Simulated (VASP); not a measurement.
# Y2CrBr2O2 (I4/mmm) in VASP: single point with r2SCAN

Aim: the single point of Y2CrBr2O2 with r2SCAN.

Everything below comes from runs of VASP 6.6.1. Logs are shortened: lines on timing, memory, paths and dates and some standing lists are left out, and cuts for length are marked.

## Step 1: The crystal as given

Symmetry: I4/mmm, No. 139, tetragonal system. The conventional cell has a = 3.940 Å, b = 3.940 Å, c = 16.917 Å, α = 90.00°, β = 90.00°, γ = 90.00°. Y (site symmetry 4mm) is surrounded by 4 O at 2.65 Å and 4 Br at 2.88 Å. Cr (site symmetry 4/mmm) is surrounded by 4 O at 1.97 Å. O (site symmetry mmm) has 2 Cr at 1.97 Å as nearest neighbours. Br (site symmetry 4mm) has 1 Cr at 2.49 Å as nearest neighbours.

The cell was built by a generator and needn't be a form met in nature.

## Step 2: Single point, r2SCAN

The input, POSCAR:

```
Y2CrBr2O2
1.0
    0.0000000000      3.9400480400      0.0000000000
    3.9400480400      0.0000000000      0.0000000000
    1.9700240200      1.9700240200     -8.4586143800
Y Cr O Br
2 1 2 2
Direct
    0.3950000000      0.3950000000      0.2100000000
    0.6050000000      0.6050000000      0.7900000000
    0.0000000000      0.0000000000      0.0000000000
    0.5000000000      0.0000000000      0.0000000000
    0.0000000000      0.5000000000      0.0000000000
    0.1470000000      0.1470000000      0.7060000000
    0.8530000000      0.8530000000      0.2940000000
```

The input, INCAR.step1:

```
  PREC = Accurate
  ENCUT = 520
  ISMEAR = -1
  SIGMA = 0.1177
  LREAL = F
  LASPH = T
  NELM = 100
  NBANDS = 39
  GGA = PE
  ALGO = Normal
  EDIFF = 1E-4
  LWAVE = T
  LCHARG = F
```

The input, INCAR.step2:

```
  PREC = Accurate
  ENCUT = 520
  EDIFF = 1E-6
  ISMEAR = -1
  SIGMA = 0.1177
  LREAL = F
  LASPH = T
  NELM = 100
  ALGO = Normal
  ISIF = 2
  LWAVE = F
  LCHARG = F
  METAGGA = R2SCAN
  LMIXTAU = T
  NBANDS = 39
  ISTART = 1
```

The input, KPOINTS:

```
regular mesh
0
Gamma
  5 5 5
```

Potentials or basis: VASP PAW PBE potentials, release 64 (Y_sv, Cr_pv, O, Br).

On the command line:

```
$ cat potpaw_PBE.64/Y_sv/POTCAR potpaw_PBE.64/Cr_pv/POTCAR potpaw_PBE.64/O/POTCAR potpaw_PBE.64/Br/POTCAR > POTCAR
$ cp INCAR.step1 INCAR
$ mpirun -np 1 vasp_std > vasp.out
$ cp INCAR.step2 INCAR
$ mpirun -np 1 vasp_std > vasp.out
```

OUTCAR:

```text
PREC = Accurate
   ENCUT = 520
   EDIFF = 1E-6
   ISMEAR = -1
   LREAL = F
   LASPH = T
   NELM = 100
   ISIF = 2
   METAGGA = R2SCAN
   ISTART = 1

 ion  position               nearest neighbor table
   1  0.395  0.395  0.210-   5 2.65   4 2.65   4 2.65   5 2.65   7 2.88   7 2.88   7 2.88   7 2.88
                             3 3.30   3 3.30   3 3.30   3 3.30   2 3.55
   2  0.605  0.605  0.790-   4 2.65   5 2.65   4 2.65   5 2.65   6 2.88   6 2.88   6 2.88   6 2.88
                             3 3.30   3 3.30   3 3.30   3 3.30   1 3.55
   3  0.000  0.000  0.000-   4 1.97   5 1.97   5 1.97   4 1.97   6 2.49   7 2.49   2 3.30   1 3.30
                             2 3.30   1 3.30   2 3.30   1 3.30   2 3.30   1 3.30
   4  0.500  0.000  0.000-   3 1.97   3 1.97   1 2.65   2 2.65   2 2.65   1 2.65
   5  0.000  0.500  0.000-   3 1.97   3 1.97   2 2.65   1 2.65   2 2.65   1 2.65
   6  0.147  0.147  0.706-   3 2.49   2 2.88   2 2.88   2 2.88   2 2.88
   7  0.853  0.853  0.294-   3 2.49   1 2.88   1 2.88   1 2.88   1 2.88

  LATTYP: Found a body centered tetragonal cell.
 ALAT       =     3.9400480400
 C/A-ratio  =     4.2936605311

  Lattice vectors:

 A1 = (  -1.9700240200,   1.9700240200,   8.4586143800)
 A2 = (   1.9700240200,  -1.9700240200,   8.4586143800)
 A3 = (   1.9700240200,   1.9700240200,  -8.4586143800)

Analysis of symmetry for initial positions (statically):
=====================================================================
 Subroutine PRICEL returns:
 Original cell was already a primitive cell.

 Routine SETGRP: Setting up the symmetry group for a
 body centered tetragonal supercell.

 Subroutine GETGRP returns: Found 16 space group operations
 (whereof 16 operations were pure point group operations)
 out of a pool of 16 trial point group operations.

The static configuration has the point symmetry D_4h.

Analysis of symmetry for dynamics (positions and initial velocities):
=====================================================================
 Subroutine PRICEL returns:
 Original cell was already a primitive cell.

 Routine SETGRP: Setting up the symmetry group for a
 body centered tetragonal supercell.

 Subroutine GETGRP returns: Found 16 space group operations
 (whereof 16 operations were pure point group operations)
 out of a pool of 16 trial point group operations.

The dynamic configuration has the point symmetry D_4h.

 Subroutine INISYM returns: Found 16 space group operations
 (whereof 16 operations are pure point group operations),
 and found     1 'primitive' translations

----------------------------------------------------------------------------------------

                                     Primitive cell

  volume of cell :     131.3113

  direct lattice vectors                    reciprocal lattice vectors
     0.000000000  3.940048040  0.000000000     0.000000000  0.253804012  0.059111336
     3.940048040  0.000000000  0.000000000     0.253804012  0.000000000  0.059111336
     1.970024020  1.970024020 -8.458614380     0.000000000  0.000000000 -0.118222673

  length of vectors
     3.940048040  3.940048040  8.905624431     0.260596674  0.260596674  0.118222673

  position of ions in fractional coordinates (direct lattice)
     0.395000000  0.395000000  0.210000000
     0.605000000  0.605000000  0.790000000
     0.000000000  0.000000000  0.000000000
     0.500000000  0.000000000  0.000000000
     0.000000000  0.500000000  0.000000000
     0.147000000  0.147000000  0.706000000
     0.853000000  0.853000000  0.294000000

  ion indices of the primitive-cell ions
   primitive index   ion index
                 1           1
                 2           2
                 3           3
                 4           4
                 5           5
                 6           6
                 7           7

----------------------------------------------------------------------------------------

 KPOINTS: regular mesh

Automatic generation of k-mesh.
 Grid dimensions read from file:
 generate k-points for:    5    5    5

 Generating k-lattice:

  Cartesian coordinates                     Fractional coordinates (reciprocal lattice)
     0.000000000  0.050760802  0.011822267     0.200000000  0.000000000  0.000000000
     0.050760802  0.000000000  0.011822267     0.000000000  0.200000000  0.000000000
     0.000000000  0.000000000 -0.023644535     0.000000000  0.000000000  0.200000000

  Length of vectors
     0.052119335  0.052119335  0.023644535

  Shift w.r.t. Gamma in fractional coordinates (k-lattice)
     0.000000000  0.000000000  0.000000000

 Subroutine IBZKPT returns following result:
 ===========================================

 Found     18 irreducible k-points:

 Following reciprocal coordinates:
            Coordinates               Weight
  0.000000  0.000000  0.000000      1.000000
  0.200000  0.000000 -0.000000      8.000000
  0.400000  0.000000 -0.000000      8.000000
  0.200000  0.200000 -0.000000      8.000000
  0.400000  0.200000 -0.000000     16.000000
 -0.400000  0.200000  0.000000     16.000000
[... 10 lines left out ...]
  0.000000  0.000000  0.400000      2.000000
 -0.200000  0.000000  0.400000      4.000000
   k-points           NKPTS =     18   k-points in BZ     NKDIM =     18   number of bands    NBANDS=     39
   number of dos      NEDOS =    301   number of ions     NIONS =      7
   total plane-waves  NPLWV =  63000
   dimension x,y,z NGX =    30 NGY =   30 NGZ =   70
   dimension x,y,z NGXF=    60 NGYF=   60 NGZF=  140
   ions per type =               2   1   2   2
   NGX,Y,Z   is equivalent  to a cutoff of  12.66, 12.66, 13.07 a.u.
   NGXF,Y,Z  is equivalent  to a cutoff of  25.32, 25.32, 26.13 a.u.
 SYSTEM =  unknown system
   PREC   = accura    normal or accurate (medium, high low for compatibility)
   ISTART =      1    job   : 0-new  1-cont  2-samecut
   ICHARG =      0    charge: 1-file 2-atom 10-const
   ISPIN  =      1    spin polarized calculation?
   LNONCOLLINEAR =      F non collinear calculations
   LSORBIT =      F    spin-orbit coupling
   LASPH  =      T    aspherical Exc in radial PAW
   ENCUT  =  520.0 eV  38.22 Ry    6.18 a.u.   7.33  7.33 16.56*2*pi/ulx,y,z
   NELM   =    100;   NELMIN=  2; NELMDL=  0     # of ELM steps
   EDIFF  = 0.1E-05   stopping-criterion for ELM
   LREAL  =      F    real-space projection
   EDIFFG = 0.1E-04   stopping-criterion for IOM
   NSW    =      0    number of steps for IOM
   IBRION =     -1    ionic relax: 0-MD 1-quasi-New 2-CG
   NFREE  =      0    steps in history (QN), initial steepest desc. (CG)
   ISIF   =      2    stress and relaxation
   ISYM   =      2    0-nonsym 1-usesym 2-fastsym
   POTIM  = 0.5000    time-step for ionic-motion
   TEBEG  =    0.0;   TEEND  =   0.0 temperature during run
   PSTRESS=    0.0 pullay stress
   NELECT =      60.0000    total number of electrons
   NUPDOWN=      -1.0000    fix difference up-down
   EMIN   =  10.00;   EMAX   =-10.00  energy-range for DOS
   EFERMI =   0.00;   METHOD = LEGACY
   ISMEAR =    -1;   SIGMA  =   0.12  broadening in eV -4-tet -1-fermi 0-gaus
   EFERMI_NEDOS =   21; number of points for ismear=-14 and -15
   IALGO  =     38    algorithm
   IMIX   =      4    mixing-type and parameters
     AMIX     =   0.40;   BMIX     =  1.00
     AMIX_MAG =   1.60;   BMIX_MAG =  1.00
  volume/ion in A,a.u.               =      18.76       126.59
  Fermi-wavevector in a.u.,A,eV,Ry     =   1.260931  2.382813 21.632526  1.589946
  Thomas-Fermi vector in A             =   2.394415
   LORBIT       =      0    0 simple, 1 ext, 2 COOP (PROOUT), +10 PAW based schemes
   METAGGA = R2SCAN    functional components
   LHFCALC =     F    Hartree Fock is set to
   AEXX    =    0.0000 exact exchange contribution
   IVDW    =     0    specifies the selected vdW correction
   LEPSILON=     F    determine dielectric tensor
   LRPA    =     F    only Hartree local field effects (RPA)
 non-spin polarized calculation
  energy-cutoff  :      520.00
  volume of cell :      131.31
 maximum number of plane-waves:      3583
 NGX is ok and might be reduce to    30
   NGX = 15   NGY = 15   NGZ = 33

 number of electron      60.0000009 magnetization

 Free energy of the ion-electron system (eV)
  ---------------------------------------------------
  ext. energy  EPLUGINS =         0.00000000
  ---------------------------------------------------
  free energy    TOTEN  =      -105.22949027 eV

  energy without entropy =     -104.93627973  energy(sigma->0) =     -105.08288500

 E-fermi :   6.7048     XC(G=0): -10.6473

 val. band max:        6.6856184704   @ k =   0.4000   0.4000   0.2000
 cond. band min:       6.7712007659   @ k =  -0.4000   0.4000   0.0000
 fundamental gap:      0.0855822955
 Fermi energy:         6.7047540000

 k-point     1 :       0.0000    0.0000    0.0000
  band No.  band energies     occupation
      1     -39.4158      2.00000
      2     -39.4043      2.00000
      3     -38.4406      2.00000
      4     -38.4405      2.00000
      5     -38.1775      2.00000
      6     -18.9729      2.00000
[... 31 lines left out ...]
     38       8.0138      0.00003
     39       8.2734      0.00000

 k-point     2 :       0.2000    0.0000   -0.0000
  band No.  band energies     occupation
      1     -39.4133      2.00000
      2     -39.4010      2.00000
      3     -38.4453      2.00000
      4     -38.4403      2.00000
      5     -38.1777      2.00000
      6     -18.9497      2.00000
[... 31 lines left out ...]
     38       8.2134      0.00001
     39       8.3184      0.00000

 k-point     3 :       0.4000    0.0000   -0.0000
  band No.  band energies     occupation
      1     -39.4094      2.00000
      2     -39.3958      2.00000
      3     -38.4529      2.00000
      4     -38.4399      2.00000
      5     -38.1780      2.00000
      6     -19.0796      2.00000
[... 31 lines left out ...]
     38       8.7269      0.00000
     39       8.9635      0.00000

 k-point     4 :       0.2000    0.2000   -0.0000
  band No.  band energies     occupation
      1     -39.4106      2.00000
      2     -39.3980      2.00000
      3     -38.4457      2.00000
      4     -38.4448      2.00000
      5     -38.1778      2.00000
      6     -18.9397      2.00000
[... 31 lines left out ...]
     38       8.5267      0.00000
     39       8.6440      0.00000
[... 502 lines left out ...]
     38       8.4850      0.00000
     39       8.6823      0.00000

 k-point    17 :       0.0000    0.0000    0.4000
  band No.  band energies     occupation
      1     -39.4157      2.00000
      2     -39.4043      2.00000
      3     -38.4405      2.00000
      4     -38.4405      2.00000
      5     -38.1775      2.00000
      6     -18.9696      2.00000
[... 31 lines left out ...]
     38       7.8747      0.00010
     39       8.5028      0.00000

 k-point    18 :      -0.2000    0.0000    0.4000
  band No.  band energies     occupation
      1     -39.4133      2.00000
      2     -39.4010      2.00000
      3     -38.4453      2.00000
      4     -38.4403      2.00000
      5     -38.1777      2.00000
      6     -18.9490      2.00000
[... 31 lines left out ...]
     38       8.3256      0.00000
     39       8.3371      0.00000

------------------------ aborting loop because EDIFF is reached ----------------------------------------

  FORCE on cell =-STRESS in cart. coord.  units (eV):
  Direction    XX          YY          ZZ          XY          YZ          ZX
  --------------------------------------------------------------------------------------
  -------------------------------------------------------------------------------------
  Total        0.1622926      0.1622926     -3.7126915      0.0000000     -0.0000000      0.0000000
  in kB        1.9801910      1.9801910    -45.2998939      0.0000000     -0.0000000      0.0000000
  external PRESSURE =     -13.7798373 kB  Pullay stress =       0.0000000 kB

 VOLUME and BASIS-vectors are now :
 -----------------------------------------------------------------------------
  energy-cutoff  :      520.00
  volume of cell :      131.31
      direct lattice vectors                 reciprocal lattice vectors
     0.000000000  3.940048040  0.000000000     0.000000000  0.253804012  0.059111336
     3.940048040  0.000000000  0.000000000     0.253804012  0.000000000  0.059111336
     1.970024020  1.970024020 -8.458614380     0.000000000  0.000000000 -0.118222673

 POSITION                                       TOTAL-FORCE (eV/Angst)
 -----------------------------------------------------------------------------------
      1.97002      1.97002     -1.77631         0.000000      0.000000      2.869019
      3.94005      3.94005     -6.68231        -0.000000     -0.000000     -2.869019
      0.00000      0.00000      0.00000         0.000000      0.000000      0.000000
      0.00000      1.97002      0.00000         0.000000      0.000000      0.000000
      1.97002      0.00000      0.00000         0.000000      0.000000      0.000000
      1.97002      1.97002     -5.97178         0.000000      0.000000      1.224041
      3.94005      3.94005     -2.48683        -0.000000     -0.000000     -1.224041
 -----------------------------------------------------------------------------------
    total drift:                                0.000000      0.000000     -0.000000

  FREE ENERGIE OF THE ION-ELECTRON SYSTEM (eV)
  ---------------------------------------------------
  free  energy   TOTEN  =      -105.2294902656 eV

  energy  without entropy=     -104.9362797310  energy(sigma->0) =     -105.08288500
```

Wall time 5.5 min (1 thread of Intel Xeon Platinum 8488C (Sapphire Rapids), shared host); peak memory 0.32 GiB.

What came out:

```yaml
Free_energy: -105.2295 eV
Pressure: -1.4 GPa
Largest_force: 2.869 eV/Å
Band_gap_on_the_k_mesh: none (metal or under the smearing width)
```

Forces in eV/Å, atoms in the order of the input:
```
Y    0.000  0.000  2.869
Y    0.000  0.000 -2.869
Cr   0.000  0.000  0.000
O    0.000  0.000  0.000
O    0.000  0.000  0.000
Br   0.000  0.000  1.224
Br   0.000  0.000 -1.224
```

Caveat: the PAW data sets were made with another functional, which shifts forces and pressure a little; the run has no spin polarisation; semilocal functionals often make such compounds metallic where correlation or magnetic order opens a gap, which also shifts bond lengths.
